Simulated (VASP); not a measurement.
Input:

```
SnC62
1.0
    7.14656     0.00000     0.00000
    0.00000     7.14656     0.00000
    0.00000     0.00000     7.14656
C Sn
62 1
Cartesian
  3.57328   0.00000   0.00000
  4.45621   0.88103   0.94307
  5.35072   1.81387   0.02610
  6.23420   2.66459   0.87847
  5.32440   0.04735   1.82763
  6.25924   0.87465   2.71885
  0.00000   0.00000   0.00000
  0.89332   0.89332   0.89332
  1.78664   1.78664   0.00000
  2.63552   2.64788   0.93598
  3.61716   3.59472   0.02331
  4.46277   4.50981   0.88394
  5.35992   5.35992   0.00000
  6.25324   6.25324   0.89332
  1.78664   0.00000   1.78664
  2.70819   0.91593   2.64237
  3.61498   1.77539   1.76609
  5.37161   3.57005   1.76213
  6.28720   4.43440   2.65262
  3.58929  -0.00209   3.53055
  4.43043   0.85449   4.46437
  5.36395   1.83253   3.58167
  6.25591   2.72226   4.50860
  5.35992   0.00000   5.35992
  6.25324   0.89332   6.25324
  0.00000   3.57328   0.00000
  0.89332   4.46660   0.89332
  1.78664   5.35992   0.00000
  2.67996   6.25324   0.89332
  0.00000   1.78664   1.78664
  0.89332   2.67996   2.67996
  1.79689   3.56583   1.79050
  2.67863   4.46658   2.72178
  3.54952   5.31481   1.78290
  4.46660   6.25324   2.67996
  0.00000   0.00000   3.57328
  0.89332   0.89332   4.46660
  1.79595   1.77470   3.58718
  2.68020   2.63887   4.44628
  4.47544   4.41816   4.45358
  5.31405   5.32258   3.54115
  6.25324   6.25324   4.46660
  1.78664   0.00000   5.35992
  2.67996   0.89332   6.25324
  3.56908   1.82695   5.36943
  4.46660   2.67996   6.25324
  5.34167   3.56477   5.37376
  6.25324   4.46660   6.25324
  0.00000   5.35992   1.78664
  0.89332   6.25324   2.67996
  0.00000   3.57328   3.57328
  0.89332   4.46660   4.46660
  1.78664   5.35992   3.57328
  2.67996   6.25324   4.46660
  0.00000   1.78664   5.35992
  0.89332   2.67996   6.25324
  1.78664   3.57328   5.35992
  2.67996   4.46660   6.25324
  3.57328   5.35992   5.35992
  4.46660   6.25324   6.25324
  0.00000   5.35992   5.35992
  0.89332   6.25324   6.25324
  3.60615   3.54077   3.61380
```

The numbers are results of PBE GGA, VASP's PBE PAW potentials (set 64) (plane waves; VASP), not measurements. Numerical set-up: PREC = Normal, LREAL = Auto, ISYM = 0, EDIFF = 1E-5, 400 eV cut-off, 1×1×1 Γ-centred mesh, Gaussian smearing of 0.050 eV, potentials C Sn.

At this cut-off the stress carries a Pulay error, which pulls relaxed volumes low. The supercell is sampled at Γ alone, which is coarse: total energies, pressure and levels can be off, energies of defects by several tenths of an eV.

Task: The ions are relaxed. Predict the relaxed structure.

Result: 
```
SnC62
1.0
    7.14656     0.00000     0.00000
    0.00000     7.14656     0.00000
    0.00000     0.00000     7.14656
C Sn
62 1
Direct
  0.49852   0.99956   0.00011
  0.62063   0.12752   0.12808
  0.74709   0.25266   0.00378
  0.87225   0.37913   0.12808
  0.74709   0.00321   0.25324
  0.87225   0.12751   0.37969
  0.99835   0.00140   0.00198
  0.12112   0.12656   0.12711
  0.24522   0.24962   0.99903
  0.36805   0.37388   0.12131
  0.49925   0.50048   0.00003
  0.62588   0.63169   0.12131
  0.75012   0.75451   0.99903
  0.87319   0.87864   0.12713
  0.24523   0.99847   0.25020
  0.36806   0.12075   0.37444
  0.47963   0.23800   0.23856
  0.76176   0.52012   0.23856
  0.87900   0.63169   0.37445
  0.49926   0.99946   0.50107
  0.62589   0.12073   0.63227
  0.76178   0.23797   0.52069
  0.87901   0.37387   0.63226
  0.75013   0.99846   0.75509
  0.87321   0.12654   0.87921
  0.00020   0.50123   0.00012
  0.12175   0.62689   0.12255
  0.24984   0.74991   0.99838
  0.37286   0.87801   0.12254
  0.99655   0.25267   0.25323
  0.12262   0.37604   0.37658
  0.24393   0.50264   0.24537
  0.36123   0.63852   0.35686
  0.49712   0.75584   0.24538
  0.62372   0.87716   0.37659
  0.00019   0.99956   0.50180
  0.12175   0.12200   0.62744
  0.24393   0.24482   0.50319
  0.36123   0.35629   0.63909
  0.64347   0.63853   0.63910
  0.75494   0.75584   0.50320
  0.87776   0.87802   0.62745
  0.24985   0.99784   0.75047
  0.37288   0.12199   0.87857
  0.49713   0.24481   0.75638
  0.62374   0.37603   0.87771
  0.75495   0.50262   0.75639
  0.87777   0.62688   0.87857
  0.00129   0.75452   0.25020
  0.12278   0.87697   0.37591
  0.00029   0.50050   0.50107
  0.12646   0.62378   0.62435
  0.25074   0.74901   0.49790
  0.37597   0.87330   0.62436
  0.00128   0.24962   0.75508
  0.12280   0.37533   0.87753
  0.25076   0.49732   0.74958
  0.37596   0.62378   0.87388
  0.50242   0.74900   0.74958
  0.62443   0.87695   0.87753
  0.00194   0.74992   0.75048
  0.12471   0.87505   0.87560
  0.56149   0.43824   0.43883
```

Task: How much energy does the relaxation gain?

Result: The energy (σ→0) changes by -342.5 meV/atom, in 23 ionic steps.

| step | E(σ→0) (eV) | max force (eV/Å) | pressure (GPa) | volume (Å³) |
|---|---|---|---|---|
| 1 | -530.7798 | 39.419 | 24.89 | 365.00 |
| 2 | -475.7279 | 62.901 | 48.79 | 365.00 |
| 3 | -526.7573 | 17.655 | 22.26 | 365.00 |
| 4 | -541.3822 | 11.115 | 14.88 | 365.00 |
| 5 | -547.9056 | 8.137 | 11.38 | 365.00 |
| 6 | -547.1090 | 12.481 | 13.38 | 365.00 |
| 7 | -548.5777 | 6.285 | 11.35 | 365.00 |
| 8 | -548.6375 | 7.037 | 11.52 | 365.00 |
| 9 | -549.4002 | 5.189 | 12.29 | 365.00 |
| 10 | -551.0768 | 2.551 | 10.87 | 365.00 |
| 11 | -551.9291 | 1.502 | 10.88 | 365.00 |
| 12 | -551.9434 | 1.587 | 10.83 | 365.00 |
| 13 | -552.2386 | 0.772 | 10.82 | 365.00 |
| 14 | -552.2519 | 0.645 | 10.80 | 365.00 |
| 15 | -552.3342 | 0.374 | 10.85 | 365.00 |
| 16 | -552.3383 | 0.290 | 10.83 | 365.00 |
| 17 | -552.3510 | 0.185 | 10.80 | 365.00 |
| 18 | -552.3535 | 0.151 | 10.81 | 365.00 |
| 19 | -552.3568 | 0.068 | 10.82 | 365.00 |
| 20 | -552.3569 | 0.057 | 10.82 | 365.00 |
| 21 | -552.3574 | 0.037 | 10.81 | 365.00 |
| 22 | -552.3574 | 0.041 | 10.81 | 365.00 |
| 23 | -552.3576 | 0.012 | 10.82 | 365.00 |

The cell is a supercell with a defect, built from C (diamond): Sn_C-vac_C. The run is not spin-polarised, so no state with unpaired spins was tried.
